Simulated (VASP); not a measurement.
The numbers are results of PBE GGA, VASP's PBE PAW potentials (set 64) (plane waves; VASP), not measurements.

Gaps are without spin-orbit coupling.

Problem. Order these relaxed crystals by band gap, smallest first: BN, P6_3mc (186); CaO, Fm-3m (225); MoS2, P6_3/mmc (194); Mg2Si, Fm-3m (225).

Solution. Mg2Si, Fm-3m (225) (0.21 eV), MoS2, P6_3/mmc (194) (1.24 eV), CaO, Fm-3m (225) (3.64 eV), BN, P6_3mc (186) (5.21 eV)
